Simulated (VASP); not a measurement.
VASP runs on Ta (bcc, strained to an orthorhombic cell) share one base input (PBE GGA, plane waves, VASP's PBE PAW potentials (set 64)) and change the settings named in each case.

**INCAR**
```
SYSTEM = Ta
PREC = Accurate
ENCUT = 400
EDIFF = 1E-6
NELM = 100
ALGO = Normal
LREAL = .FALSE.
LASPH = .TRUE.
ISMEAR = 1
SIGMA = 0.1
GGA = PE
LMAXMIX = 6
LWAVE = .FALSE.
LCHARG = .FALSE.
ISIF = 2
```

### POSCAR
```
Ta
2.8767770
 -0.5711290795   0.5855083658   0.5753188377
  0.5711290795  -0.5855083658   0.5753188377
  0.5711290795   0.5855083658  -0.5753188377
Ta
1
Cartesian
  0.0000000000   0.0000000000   0.0000000000
```

File KPOINTS:
```
Automatic mesh
0
Gamma
14 14 14
0 0 0
```

POTCAR, in this order: Ta_pv (PBE.64 set). Program: vasp_std.

**Question.** The input is changed, and against the base run the energy per atom (σ→0) hardly moves; the pressure falls by 0.29 GPa. Name the change that produced these shifts.
A. EDIFF = 1E-3
B. EDIFF = 1E-8
C. EDIFF = 1E-5

**Answer.** A, EDIFF = 1E-3

The compound is Ta in the bcc structure. The cell was not relaxed at this level: it is strained away from cubic, with its single atom on the lattice site.
